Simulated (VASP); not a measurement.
```
CELL_PARAMETERS angstrom
      2.96056     0.00000     0.00000
      0.00000     2.96056     0.00000
      0.00000     0.00000     2.96056
ATOMIC_POSITIONS crystal
  Zn 0.50000 0.50000 0.50000
  Cu 0.00000 0.00000 0.00000
```

Computed with PBE GGA, VASP's PBE PAW potentials (set 64) (plane waves; VASP). Run with 480 eV cut-off, 12×12×12 Γ-centred mesh, first-order Methfessel-Paxton smearing of 0.10 eV, potentials Zn Cu.

Each relaxation starts from this cell; other phases were not tried.

**Question.** The cell is relaxed at 15 GPa. What happens?

**Answer.** The volume per atom goes from 12.97 to 11.80 Å³ (-9.0 %), and the cell becomes a = 2.8687 Å, b = 2.8687 Å, c = 2.8687 Å, α = 90.00°, β = 90.00°, γ = 90.00°, space group Pm-3m.

**Question.** The cell is relaxed at 30 GPa. What happens?

**Answer.** The volume per atom goes from 12.97 to 11.01 Å³ (-15.1 %), and the cell becomes a = b = c = 2.803 Å, α = β = γ = 90.00°, space group Pm-3m.

Failed runs are left out, and for metals the shear rows, which the mesh's noise covers.

The compound is CuZn in the CsCl type structure. The electron count is odd and the run is not spin-polarised, which forces a metal.
